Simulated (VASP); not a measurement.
# BiSb (zincblende type) (F-43m) in VASP: single point with PBE

Aim: the single point of BiSb (zincblende type) with PBE.

Program: VASP 6.6.1. These are calculated values, not measurements. Logs are shortened: lines on timing, memory, paths and dates and some standing lists are left out, and cuts for length are marked.

## (1) The cell of the first run

Symmetry: F-43m, No. 216, cubic system. The conventional cell has a = 7.138 Å, b = 7.138 Å, c = 7.138 Å, α = 90.00°, β = 90.00°, γ = 90.00°. Sb (site symmetry -43m) has 4 Bi at 3.09 Å within 4.1 Å. Within 4.1 Å of Bi (site symmetry -43m) lie 4 Sb at 3.09 Å.

## (2) Single point, PBE

POSCAR

```
BiSb
1.0
    0.0000000000      3.5691475825      3.5691475825
    3.5691475825      0.0000000000      3.5691475825
    3.5691475825      3.5691475825      0.0000000000
Sb Bi
1 1
Direct
    0.0000000000      0.0000000000      0.0000000000
    0.2500000000      0.2500000000      0.2500000000
```

INCAR.step1

```
SYSTEM = BiSb
PREC     = Accurate       ! precision mode
ENCUT    = 400            ! plane-wave cutoff, eV
EDIFF    = 1E-6           ! SCF threshold, eV
ISMEAR   = -1             ! smearing method
SIGMA    = 0.08           ! smearing width, eV
LREAL    = .False.        ! projectors in reciprocal space
LASPH    = .True.         ! aspherical terms in the spheres
NELM     = 120            ! most SCF steps
ALGO     = Normal         ! electronic algorithm
ISIF     = 2              ! what is computed and relaxed
LWAVE    = .False.        ! write WAVECAR
LCHARG   = .True.         ! write CHGCAR
GGA      = PE             ! functional
NBANDS   = 17             ! bands
GGA_COMPAT= .False.      
NEDOS    = 2001           ! points of the DOS
LORBIT   = 11             ! projections on sites
```

KPOINTS.step1

```
regular mesh
0
Gamma
  10 10 10
  0 0 0
```

INCAR.step2

```
SYSTEM = BiSb
PREC     = Accurate       ! precision mode
ENCUT    = 400            ! plane-wave cutoff, eV
EDIFF    = 1E-6           ! SCF threshold, eV
ISMEAR   = -5             ! smearing method
SIGMA    = 0.08           ! smearing width, eV
LREAL    = .False.        ! projectors in reciprocal space
LASPH    = .True.         ! aspherical terms in the spheres
NELM     = 120            ! most SCF steps
ALGO     = Normal         ! electronic algorithm
ISIF     = 2              ! what is computed and relaxed
LWAVE    = .False.        ! write WAVECAR
LCHARG   = .False.        ! write CHGCAR
GGA      = PE             ! functional
LORBIT   = 11             ! projections on sites
NEDOS    = 1001           ! points of the DOS
ICHARG   = 11             ! starting density
GGA_COMPAT= .False.
```

KPOINTS.step2

```
regular mesh
0
Gamma
  15 15 15
  0 0 0
```

Potentials or basis: VASP PAW PBE potentials, release 64 (Sb, Bi_d).

Launch:

```bash
$ cat potpaw_PBE.64/Sb/POTCAR potpaw_PBE.64/Bi_d/POTCAR > POTCAR
$ cp INCAR.step1 INCAR
$ cp KPOINTS.step1 KPOINTS
$ mpirun -np 1 vasp_std > vasp.out
$ cp INCAR.step2 INCAR
$ cp KPOINTS.step2 KPOINTS
$ mpirun -np 1 vasp_std > vasp.out
```

OUTCAR:

```text
SYSTEM = BiSb
   PREC = Accurate
   ENCUT = 400
   EDIFF = 1E-6
   ISMEAR = -5
   LREAL = .False.
   LASPH = .True.
   NELM = 120
   ISIF = 2
   GGA = PE
   LORBIT = 11
   ICHARG = 11

 ion  position               nearest neighbor table
   1  0.000  0.000  0.000-   2 3.09   2 3.09   2 3.09   2 3.09
   2  0.250  0.250  0.250-   1 3.09   1 3.09   1 3.09   1 3.09

  LATTYP: Found a face centered cubic cell.
 ALAT       =     7.1382951650

  Lattice vectors:

 A1 = (   0.0000000000,   3.5691475825,   3.5691475825)
 A2 = (   3.5691475825,   0.0000000000,   3.5691475825)
 A3 = (   3.5691475825,   3.5691475825,   0.0000000000)

Analysis of symmetry for initial positions (statically):
=====================================================================
 Subroutine PRICEL returns:
 Original cell was already a primitive cell.

 Routine SETGRP: Setting up the symmetry group for a
 face centered cubic supercell.

 Subroutine GETGRP returns: Found 24 space group operations
 (whereof 24 operations were pure point group operations)
 out of a pool of 48 trial point group operations.

The static configuration has the point symmetry T_d .

Analysis of symmetry for dynamics (positions and initial velocities):
=====================================================================
 Subroutine PRICEL returns:
 Original cell was already a primitive cell.

 Routine SETGRP: Setting up the symmetry group for a
 face centered cubic supercell.

 Subroutine GETGRP returns: Found 24 space group operations
 (whereof 24 operations were pure point group operations)
 out of a pool of 48 trial point group operations.

The dynamic configuration has the point symmetry T_d .

 Subroutine INISYM returns: Found 24 space group operations
 (whereof 24 operations are pure point group operations),
 and found     1 'primitive' translations

----------------------------------------------------------------------------------------

                                     Primitive cell

  volume of cell :      90.9334

  direct lattice vectors                    reciprocal lattice vectors
     0.000000000  3.569147582  3.569147582    -0.140089472  0.140089472  0.140089472
     3.569147582  0.000000000  3.569147582     0.140089472 -0.140089472  0.140089472
     3.569147582  3.569147582  0.000000000     0.140089472  0.140089472 -0.140089472

  length of vectors
     5.047536917  5.047536917  5.047536917     0.242642083  0.242642083  0.242642083

  position of ions in fractional coordinates (direct lattice)
     0.000000000  0.000000000  0.000000000
     0.250000000  0.250000000  0.250000000
[... 98 lines left out ...]
     AMIX     =   0.40;   BMIX     =  1.00
     AMIX_MAG =   1.60;   BMIX_MAG =  1.00
  volume/ion in A,a.u.               =      45.47       306.82
  Fermi-wavevector in a.u.,A,eV,Ry     =   0.988197  1.867422 13.286550  0.976534
  Thomas-Fermi vector in A             =   2.119706
   LORBIT       =     11    0 simple, 1 ext, 2 COOP (PROOUT), +10 PAW based schemes
   GGA     = PE    functional components
   LHFCALC =     F    Hartree Fock is set to
   AEXX    =    0.0000 exact exchange contribution
   IVDW    =     0    specifies the selected vdW correction
   LEPSILON=     F    determine dielectric tensor
   LRPA    =     F    only Hartree local field effects (RPA)
 non-spin polarized calculation
 Fermi weights with tetrahedron method with Bloechl corrections
  energy-cutoff  :      400.00
  volume of cell :       90.93
 maximum number of plane-waves:      1668
 NGX is ok and might be reduce to    36

 number of electron      19.9999997 magnetization

 Free energy of the ion-electron system (eV)
  ---------------------------------------------------
  ext. energy  EPLUGINS =         0.00000000
  ---------------------------------------------------
  free energy    TOTEN  =        -7.57732679 eV

  energy without entropy =       -7.57732679  energy(sigma->0) =       -7.57732679

 E-fermi :   3.6862     XC(G=0):  -7.8661

 val. band max:        3.7188618588   @ k =  -0.3333   0.4667   0.1333
 cond. band min:       3.6450190903   @ k =   0.4000   0.3333   0.0667
 fundamental gap:     -0.0738427684
 Fermi energy:         3.6862226910

 k-point     1 :       0.0000    0.0000    0.0000
  band No.  band energies     occupation
      1     -19.2008      2.00000
      2     -19.2008      2.00000
      3     -19.2008      2.00000
      4     -19.1868      2.00000
      5     -19.1868      2.00000
      6      -8.3558      2.00000
      7      -2.7929      2.00000
      8       2.2008      2.00000
      9       2.2008      2.00000
     10       2.2008      2.00000
     11       4.4206      0.00000
     12       4.4206      0.00000
     13       4.4206      0.00000
     14       7.3402      0.00000
[... 377 lines left out ...]
      1     -19.2018      2.00000
      2     -19.1998      2.00000
      3     -19.1998      2.00000
      4     -19.1871      2.00000
      5     -19.1866      2.00000
      6      -8.1296      2.00000
      7      -3.4614      2.00000
      8       1.5667      2.00000
      9       1.5996      2.00000
     10       2.6993      2.00000
     11       4.0132      0.00000
     12       5.3378      0.00000
     13       5.3711      0.00000
     14       8.5847      0.00000

 [... further k-points ...]

------------------------ aborting loop because EDIFF is reached ----------------------------------------

  FORCE on cell =-STRESS in cart. coord.  units (eV):
  Direction    XX          YY          ZZ          XY          YZ          ZX
  --------------------------------------------------------------------------------------
  -------------------------------------------------------------------------------------
  Total       -0.0021584     -0.0021584     -0.0021584      0.0000000      0.0000000      0.0000000
  in kB       -0.0380289     -0.0380289     -0.0380289      0.0000000      0.0000000      0.0000000
  external PRESSURE =      -0.0380289 kB  Pullay stress =       0.0000000 kB

 VOLUME and BASIS-vectors are now :
 -----------------------------------------------------------------------------
  energy-cutoff  :      400.00
  volume of cell :       90.93
      direct lattice vectors                 reciprocal lattice vectors
     0.000000000  3.569147582  3.569147582    -0.140089472  0.140089472  0.140089472
     3.569147582  0.000000000  3.569147582     0.140089472 -0.140089472  0.140089472
     3.569147582  3.569147582  0.000000000     0.140089472  0.140089472 -0.140089472

 POSITION                                       TOTAL-FORCE (eV/Angst)
 -----------------------------------------------------------------------------------
      0.00000      0.00000      0.00000         0.000000      0.000000      0.000000
      1.78457      1.78457      1.78457        -0.000000     -0.000000     -0.000000
 -----------------------------------------------------------------------------------
    total drift:                               -0.000000     -0.000000     -0.000000

  FREE ENERGIE OF THE ION-ELECTRON SYSTEM (eV)
  ---------------------------------------------------
  free  energy   TOTEN  =        -7.5773267912 eV

  energy  without entropy=       -7.5773267912  energy(sigma->0) =       -7.57732679

 total charge

# of ion       s       p       d       tot
------------------------------------------
    1        1.214   1.161   0.017   2.393
    2        1.568   1.274   9.908  12.750
--------------------------------------------------
tot          2.783   2.435   9.925  15.142
```

OUTCAR.step1:

```text
SYSTEM = BiSb
   PREC = Accurate
   ENCUT = 400
   EDIFF = 1E-6
   ISMEAR = -1
   LREAL = .False.
   LASPH = .True.
   NELM = 120
   ISIF = 2
   GGA = PE
   LORBIT = 11

 ion  position               nearest neighbor table
[... 700 lines left out ...]

  FREE ENERGIE OF THE ION-ELECTRON SYSTEM (eV)
  ---------------------------------------------------
  free  energy   TOTEN  =        -7.5865645211 eV

  energy  without entropy=       -7.5640324630  energy(sigma->0) =       -7.57529849

 total charge

# of ion       s       p       d       tot
------------------------------------------
    1        1.215   1.157   0.017   2.390
    2        1.567   1.276   9.908  12.751
--------------------------------------------------
tot          2.782   2.434   9.925  15.141
```

Wall time 2.4 min (1 thread of Intel Xeon (Emerald Rapids), shared host); peak memory 0.27 GiB.

What came out:

```yaml
Valence_electrons_inside_the_program's_atomic_spheres: Sb 2.39; Bi 12.75
```

Caveat: spin-orbit coupling is left out, which moves the levels of the heavy elements.
